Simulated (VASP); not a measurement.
Calculation: revPBE GGA, VASP's PBE PAW potentials (set 64) (plane waves; VASP). For the first row: Numerical set-up: 520 eV cut-off, 8×8×8 Γ-centred mesh, Gaussian smearing of 0.050 eV, potentials Ag Br.

```
system            energy (eV/atom)
----------------  ----------------
AgBr (rock salt)           -2.1907
Ag atom                    -0.2130
Br atom                    -0.3008
```

Atoms are spin-polarised in a large box without symmetry, with the spin fixed by Hund's rule, and may not be in the lowest state of each functional; no zero-point energy is added.

**Question.** What is the cohesive energy per atom of AgBr?

**Answer.** The references average (1×(-0.2130) + 1×(-0.3008))/2 = -0.2569 eV, so the cohesive energy is -0.2569 − (-2.1907) = 1.934 eV/atom. Measured: 2.590 eV/atom at 0 K (as given by CRC Handbook of Chemistry and Physics, Standard Thermodynamic Properties of Chemical Substances; atomisation enthalpy at 298 K (2.576) less the gas atoms' H298-H0 (0.064), plus the solid's thermal (0.065) and zero-point (0.013) energy from a Debye model with theta = 133 K fitted to S(298) = 107.1 J/(mol K); atoms in their measured spin-orbit ground levels; the uncertainty is an estimate of this correction alone).
